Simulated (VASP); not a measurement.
All values below come from rev-vdW-DF2, VASP's PBE PAW potentials (set 64) (plane waves; VASP).

The input files of a VASP run:

KPOINTS:
```
Automatic mesh
0
Gamma
10 10 10
0 0 0
```

**INCAR**
```
! general
SYSTEM  =HgS
PREC    =Accurate
ENCUT   =520
LREAL   =.FALSE.
LASPH   =.TRUE.

! electronic loop
EDIFF   =1E-6
NELM    =100
ALGO    =Normal
LMAXMIX =6

! smearing
ISMEAR  =1
SIGMA   =0.1

! functional
GGA     =MK
LUSE_VDW=.TRUE.
AGGAC   =0.0
PARAM1  =0.1234568
PARAM2  =0.7114
ZAB_VDW =-1.8867

! ions
IBRION  =2
NSW     =60
ISIF    =3
EDIFFG  =-0.01

! output
LWAVE   =.FALSE.
LCHARG  =.FALSE.
```

**POSCAR**
```
HgS
1
   -0.0000000000     2.9777078819     2.9777078819
    2.9777078819    -0.0000000000     2.9777078819
    2.9777078819     2.9777078819    -0.0000000000
Hg S
1 1
Direct
  0.0000000000   0.0000000000   0.0000000000
  0.2500000000   0.2500000000   0.2500000000
```

POTCAR, in this order: Hg S (PBE.64 set). Program: vasp_std.

The run wrote:

**OUTCAR**
```
 ion  position               nearest neighbor table
   1  0.000  0.000  0.000-   2 2.58   2 2.58   2 2.58   2 2.58
   2  0.250  0.250  0.250-   1 2.58   1 2.58   1 2.58   1 2.58
  LATTYP: Found a face centered cubic cell.
 ALAT       =     5.9554157638
 Subroutine PRICEL returns:
 Original cell was already a primitive cell.
 Subroutine GETGRP returns: Found 24 space group operations
The static configuration has the point symmetry T_d .
The dynamic configuration has the point symmetry T_d .
 Subroutine INISYM returns: Found 24 space group operations
 Subroutine IBZKPT returns following result:
 Found     47 irreducible k-points:

 Following reciprocal coordinates:
            Coordinates               Weight
  0.000000  0.000000  0.000000      1.000000
  0.100000  0.000000  0.000000      8.000000
  0.200000  0.000000  0.000000      8.000000
  0.300000  0.000000  0.000000      8.000000
  0.400000  0.000000  0.000000      8.000000
  0.500000  0.000000  0.000000      4.000000
  0.100000  0.100000  0.000000      6.000000
  0.200000  0.100000  0.000000     24.000000
  0.300000  0.100000  0.000000     24.000000
  0.400000  0.100000  0.000000     24.000000
  0.500000  0.100000  0.000000     24.000000
 -0.400000  0.100000  0.000000     24.000000
 -0.300000  0.100000  0.000000     24.000000
 -0.200000  0.100000  0.000000     24.000000
 -0.100000  0.100000  0.000000     12.000000
  0.200000  0.200000  0.000000      6.000000
  0.300000  0.200000  0.000000     24.000000
  0.400000  0.200000  0.000000     24.000000
  0.500000  0.200000  0.000000     24.000000
 -0.400000  0.200000  0.000000     24.000000
 -0.300000  0.200000  0.000000     24.000000
 -0.200000  0.200000  0.000000     12.000000
  0.300000  0.300000  0.000000      6.000000
  0.400000  0.300000  0.000000     24.000000
...
```

**OSZICAR**
```
       N       E                     dE             d eps       ncg     rms          rms(c)
DAV:   1     0.119220009895E+03    0.11922E+03   -0.88123E+03  1246   0.125E+03
DAV:   2     0.411679998517E+01   -0.11510E+03   -0.10858E+03  1332   0.284E+02
DAV:   3    -0.122576725266E+01   -0.53426E+01   -0.53117E+01  1502   0.628E+01
DAV:   4    -0.126795379624E+01   -0.42187E-01   -0.42178E-01  1327   0.584E+00
DAV:   5    -0.126854689219E+01   -0.59310E-03   -0.59309E-03  1517   0.699E-01    0.951E+00
DAV:   6    -0.840174205596E+00    0.42837E+00   -0.93278E-01  1833   0.150E+01    0.730E+00
DAV:   7    -0.835324631176E+00    0.48496E-02   -0.16485E-01  1257   0.340E+00    0.352E+00
DAV:   8    -0.832922226100E+00    0.24024E-02   -0.18583E-02  1317   0.201E+00    0.278E-01
DAV:   9    -0.832474953069E+00    0.44727E-03   -0.27338E-03  1412   0.879E-01    0.894E-02
DAV:  10    -0.832490419381E+00   -0.15466E-04   -0.22316E-04  1312   0.174E-01    0.649E-02
DAV:  11    -0.832492916352E+00   -0.24970E-05   -0.15305E-05  1397   0.337E-02    0.630E-02
DAV:  12    -0.832498007592E+00   -0.50912E-05   -0.80917E-06  1292   0.230E-02    0.225E-02
DAV:  13    -0.832499932580E+00   -0.19250E-05   -0.35918E-06  1242   0.187E-02    0.113E-02
DAV:  14    -0.832499842475E+00    0.90106E-07   -0.12179E-07   646   0.410E-03
   1 F= -.83249984E+00 E0= -.83256399E+00  d E =-.832500E+00
```

File OUTCAR:
```
------------------------ aborting loop because EDIFF is reached ----------------------------------------
  FORCE on cell =-STRESS in cart. coord.  units (eV):
  Direction    XX          YY          ZZ          XY          YZ          ZX
  --------------------------------------------------------------------------------------
  Total       -0.0078596     -0.0078596     -0.0078596      0.0000000     -0.0000000      0.0000000
  in kB       -0.2384711     -0.2384711     -0.2384711      0.0000000     -0.0000000      0.0000000
  external PRESSURE =      -0.2384711 kB  Pullay stress =       0.0000000 kB
  volume of cell :       52.81
      direct lattice vectors                 reciprocal lattice vectors
     0.000000000  2.977707882  2.977707882    -0.167914389  0.167914389  0.167914389
     2.977707882  0.000000000  2.977707882     0.167914389 -0.167914389  0.167914389
     2.977707882  2.977707882  0.000000000     0.167914389  0.167914389 -0.167914389
  FREE ENERGIE OF THE ION-ELECTRON SYSTEM (eV)
  ---------------------------------------------------
  free  energy   TOTEN  =        -0.8324998425 eV

  energy  without entropy=       -0.8326922950  energy(sigma->0) =       -0.83256399

 reached required accuracy - stopping structural energy minimisation
```
(Selected blocks of OUTCAR.)

OUTCAR:
```
 val. band max:        1.4035458129   @ k =   0.1000   0.0000   0.0000

 cond. band min:       1.4937130176   @ k =   0.0000   0.0000   0.0000


 Fermi energy:         1.4912727591

 k-point     1 :       0.0000    0.0000    0.0000
  band No.  band energies     occupation
      1     -11.3920      2.00000
      2      -5.2881      2.00000
      3      -5.2881      2.00000
      4      -5.2881      2.00000
      5      -4.4882      2.00000
      6      -4.4882      2.00000
      7       0.8540      2.00000
      8       1.4937      0.95871
      9       1.4937      0.95871
     10       1.4937      0.95871
     11       7.5485      0.00000
     12       7.5485      0.00000
     13       7.5485      0.00000

 k-point     2 :       0.1000    0.0000    0.0000
  band No.  band energies     occupation
      1     -11.3472      2.00000
      2      -5.2724      2.00000
      3      -5.2662      2.00000
      4      -5.2662      2.00000
      5      -4.4900      2.00000
      6      -4.4900      2.00000
      7       0.1861      2.00000
      8       1.4035      2.01452
      9       1.4035      2.01452
     10       2.0231     -0.00000
     11       7.2217      0.00000
     12       7.6773      0.00000
     13       7.6773      0.00000

 k-point     3 :       0.2000    0.0000    0.0000
  band No.  band energies     occupation
      1     -11.2277      2.00000
      2      -5.2118      2.00000
      3      -5.2118      2.00000
      4      -5.1977      2.00000
      5      -4.4888      2.00000
      6      -4.4888      2.00000
      7      -0.8408      2.00000
      8       1.1758      2.00008
      9       1.1758      2.00008
     10       2.5899     -0.00000
     11       6.9360      0.00000
     12       7.9614      0.00000
     13       7.9614      0.00000

 k-point     4 :       0.3000    0.0000    0.0000
  band No.  band energies     occupation
      1     -11.0758      2.00000
      2      -5.1533      2.00000
      3      -5.1533      2.00000
...
```

Unless said otherwise, spin-orbit coupling is left out, though it shifts the bands of the heavy elements here.

The compound is HgS in the zinc blende structure, metacinnabar; cinnabar is the stable form. It was relaxed first, which changed the volume by +6 %. The start is the result of an earlier pass.
